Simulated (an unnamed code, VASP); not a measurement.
# SiNi4 (Si/Ni(100)) in two plane-wave programs, part 3 of 3

Aim: how closely do two programs agree when they are given the same cell, functional and k mesh? Of the first pair: The structure shown is the start of the unnamed-code relaxation below; VASP solves that cell, so the two are compared at the walk's first step.

VASP 6.6.1 and the unnamed code.

So far. Step 5 (unnamed code: relaxation, PBE): This is the run of step 2 again, met here at its other cell. Step 7 (Comparison): The forces differ by 5.9 meV/Å r.m.s., which is 4.8 % of the r.m.s. force of 0.122 eV/Å (both taken over all components). Where the cell holds vacuum, a pressure given here is an average over it and none of the material.

## (9) VASP: single point, PBE, relaxed atoms in a fixed cell, pair 3

Level of this step: PBE, spin-polarised from a ferromagnetic start; plane waves and PAW (Ni, Si) (VASP).

The same cell, functional, mesh and smearing now go to VASP, with its own data sets.

INCAR reads:

```
SYSTEM = SiNi16
PREC = Accurate
ENCUT = 520
EDIFF = 1E-06
NELM = 200
ISMEAR = -1
SIGMA = 0.1
LREAL = .FALSE.
ALGO = Normal
GGA = PE
NBANDS = 116
ISPIN = 2
MAGMOM = 0.74 0.68 0.71 0.37 0.77 0.68 0.6 0.37 0.77 0.68 0.6 0.37 0.76 0.68 0.57 0.37 -0.02
LASPH = .TRUE.
LMAXMIX = 4
LORBIT = 11
LWAVE = .FALSE.
LCHARG = .FALSE.
ISIF = 2
LDIPOL = .TRUE.
IDIPOL = 3
DIPOL = 0.5 0.5 0.477
LVHAR = .TRUE.
GGA_COMPAT = .FALSE.
NELMDL = -8
KPAR = 4
```

POSCAR reads:

```
SiNi16
1.0
    4.9780317396      0.0000000000      0.0000000000
    0.0000000000      4.9780317396      0.0000000000
    0.0000000000      0.0000000000     24.8973126539
Ni Si
16 1
Direct
    0.2500000000      0.2500000000      0.3614847966
    0.0000000000      0.0000000000      0.4321751568
    0.2500000000      0.2500000000      0.5037437422
    0.9938797520      0.9938797520      0.5734604330
    0.2500000000      0.7500000000      0.3614847966
    0.0000000000      0.5000000000      0.4321751568
    0.2500000000      0.7500000000      0.5036522768
    0.9938797520      0.5061202480      0.5734604330
    0.7500000000      0.2500000000      0.3614847966
    0.5000000000      0.0000000000      0.4321751568
    0.7500000000      0.2500000000      0.5036522768
    0.5061202480      0.9938797520      0.5734604330
    0.7500000000      0.7500000000      0.3614847966
    0.5000000000      0.5000000000      0.4321751568
    0.7500000000      0.7500000000      0.5016732403
    0.5061202480      0.5061202480      0.5734604330
    0.2500000000      0.2500000000      0.6266220723
```

KPOINTS reads:

```
Automatic mesh
0
Gamma
6 6 1
0 0 0
```

PAW data sets: Ni and Si (PBE family, release 64).

Launch:

```
$ mpirun -np 4 vasp_std
```

Numbers of over 12 decimals in the logs are rounded to 6 here.

What it wrote:

```text
[banner, memory and clock lines left out]
running    4 mpi-ranks, on    1 nodes
[...]
|                                                                             |
|               ----> ADVICE to this user running VASP <----                  |
|                                                                             |
|     You have a (more or less) 'large supercell' and for larger cells it     |
|     might be more efficient to use real-space projection operators.         |
|     Therefore, try LREAL= Auto in the INCAR file.                           |
|     Mind: For very accurate calculation, you might also keep the            |
|     reciprocal projection scheme (i.e. LREAL=.FALSE.).                      |
|                                                                             |

 LDA part: xc-table for (Slater+PW92), standard interpolation
 POSCAR, INCAR and KPOINTS ok, starting setup
[...]
entering main loop
       N       E                     dE             d eps       ncg     rms          rms(c)
DAV:   1     0.120262280241E+04    0.12026E+04   -0.69410E+04  4640   0.143E+03
DAV:   2     0.556733534598E+01   -0.11971E+04   -0.11280E+04  4640   0.325E+02
DAV:   3    -0.100286365163E+03   -0.10585E+03   -0.95841E+02  4952   0.135E+02
DAV:   4    -0.103665017595E+03   -0.33787E+01   -0.33456E+01  5112   0.262E+01
[...]
DAV:  57    -0.877252469949E+02   -0.40015E-05   -0.12566E-08  3120   0.732E-04    0.302E-04
DAV:  58    -0.877252481245E+02   -0.11296E-05   -0.82691E-09  3076   0.405E-04    0.295E-04
DAV:  59    -0.877252481243E+02    0.16007E-09   -0.58650E-10  2936   0.292E-04
   1 F= -.87725248E+02 E0= -.87262627E+02  d E =-.925242E+00  mag=     8.8907
```

Hardware: 4 MPI ranks of AMD EPYC 7R13 (Zen 3), shared host.

OUTCAR, selected parts (step 9):

```text
  Total       -5.5596532     -5.5596532     -2.2100207      0.0000000      0.0000000      0.0000000
  in kB      -14.4374500    -14.4374500     -5.7390383      0.0000000      0.0000000      0.0000000
  external PRESSURE =     -11.5379794 kB  Pullay stress =       0.0000000 kB

 POSITION                                       TOTAL-FORCE (eV/Angst)
 -----------------------------------------------------------------------------------
      1.24451      1.24451      9.00000        -0.000000     -0.000000      0.334900
      0.00000      0.00000     10.76000         0.041434      0.041434     -0.316180
      1.24451      1.24451     12.54187         0.000000     -0.000000      0.019095
      4.94756      4.94756     14.27762        -0.009802     -0.009802     -0.004510
      1.24451      3.73352      9.00000        -0.000000      0.000000      0.297923
      0.00000      2.48902     10.76000         0.041434     -0.041434     -0.316180
      1.24451      3.73352     12.53959         0.000000     -0.000000     -0.006464
      4.94756      2.51948     14.27762        -0.009802      0.009802     -0.004510
      3.73352      1.24451      9.00000         0.000000     -0.000000      0.297923
      2.48902      0.00000     10.76000        -0.041434      0.041434     -0.316180
      3.73352      1.24451     12.53959         0.000000     -0.000000     -0.006464
      2.51948      4.94756     14.27762         0.009802     -0.009802     -0.004510
      3.73352      3.73352      9.00000        -0.000000      0.000000      0.335804
      2.48902      2.48902     10.76000        -0.041434     -0.041434     -0.316180
[...]
-----------------------------------------------------------------------------------
    total drift:                               -0.000000      0.000000     -0.002769

  FREE ENERGIE OF THE ION-ELECTRON SYSTEM (eV)
  ---------------------------------------------------
  free  energy   TOTEN  =       -87.7252481243 eV

  energy  without entropy=      -86.8000061118  energy(sigma->0) =      -87.26262712

 magnetization (x)
# of ion       s       p       d       tot
------------------------------------------
    1       -0.004  -0.017   0.727   0.706
    2       -0.007  -0.023   0.672   0.642
    3       -0.005  -0.019   0.688   0.664
    4       -0.002  -0.016   0.354   0.336
    5       -0.001  -0.018   0.753   0.734
    6       -0.007  -0.023   0.672   0.642
    7       -0.007  -0.019   0.589   0.563
    8       -0.002  -0.016   0.354   0.336
    9       -0.001  -0.018   0.753   0.734
   10       -0.007  -0.023   0.672   0.642
   11       -0.007  -0.019   0.589   0.563
   12       -0.002  -0.016   0.354   0.336
   13       -0.003  -0.017   0.742   0.722
[...]
--------------------------------------------------
tot         -0.064  -0.325   9.501   9.112

[... 3 further parts left out ...]
[key lines of the parts left out:]
E-fermi :  -0.4958
```

## (10) Comparison

What differs besides the data sets and the points named for the pairs above, as far as they apply: the data sets hold 292 valence electrons in the unnamed code (on its default PAW (the set named soft_2) files) and 164 in VASP. Total energies have different zeros and are not compared.

Compared:

```
                                   quantity  unnamed  VASP  difference
                          total moment (μB)    9.11  8.89       +0.22
                         moment on Ni5 (μB)    0.77  0.73       +0.03
                         moment on Ni9 (μB)    0.77  0.73       +0.03
                        moment on Ni13 (μB)    0.76  0.72       +0.04
                         moment on Ni1 (μB)    0.74  0.71       +0.04
                         moment on Ni3 (μB)    0.71  0.66       +0.04
                        moment on Ni14 (μB)    0.68  0.64       +0.04
                         moment on Ni6 (μB)    0.68  0.64       +0.04
                         moment on Ni2 (μB)    0.68  0.64       +0.04
 work function, lower of the two faces (eV)    4.86  4.86        0.00
work function, higher of the two faces (eV)    4.89  4.88       +0.01
```

Forces on 10 of the 17 atoms, those with the largest forces and the largest differences (eV/Å; atoms numbered as in POSCAR):

```
atom         unnamed x, y, z            VASP x, y, z
 Ni1     0.000, 0.000, 0.342     0.000, 0.000, 0.335
 Ni2    0.042, 0.042, -0.325    0.041, 0.041, -0.316
 Ni4     0.001, 0.001, 0.001  -0.010, -0.010, -0.005
 Ni5     0.000, 0.000, 0.307     0.000, 0.000, 0.298
 Ni6   0.042, -0.042, -0.325   0.041, -0.041, -0.316
Ni10   -0.042, 0.042, -0.325   -0.041, 0.041, -0.316
Ni13     0.000, 0.000, 0.342     0.000, 0.000, 0.336
Ni14  -0.042, -0.042, -0.325  -0.041, -0.041, -0.316
Ni16   -0.001, -0.001, 0.001    0.010, 0.010, -0.005
Si17    0.000, 0.000, -0.006     0.000, 0.000, 0.020
```

The forces differ by 6.9 meV/Å r.m.s., which is 5.4 % of the r.m.s. force of 0.127 eV/Å (both taken over all components). Where the cell holds vacuum, a pressure given here is an average over it and none of the material.

## (11) What came out

```yaml
r_m_s_force_difference_single_point_pbe_start_cell_pair_1: 3.6 % of the r.m.s. force
r_m_s_force_difference_single_point_pbe_relaxed_atoms_in_a_fixed_cell_pair_2: 5.9 meV/Å
r_m_s_force_difference_single_point_pbe_relaxed_atoms_in_a_fixed_cell_pair_3: 6.9 meV/Å
```

The r.m.s. force difference is 3.6 % of the r.m.s. force (single point, PBE, start cell, pair 1), beyond the 3 % picked in this series as the mark of a large difference. The data sets hold unlike numbers of valence electrons (76 in the unnamed code and 44 in VASP and 292 in the unnamed code and 164 in VASP), so part of the differences may come from the potentials. 1 further pair of this series is not shown here. How closely two codes agree says nothing of how well the functional describes the real material.

[Lines on the potential files, build, host, timing and source positions are cut from VASP's logs without a mark.]

[Logs are printed without paths, hosts, clocks, repeated set-up lines and the standing remarks that a program may print on its own settings, such as how far it seeks lower states.]

[Hosts, paths, dates, database ids (printed as entryN), source tags and the programs' standing remarks are cut or masked in the printed files.]

[VASP runs that did not converge can be left out without a line of their own.]
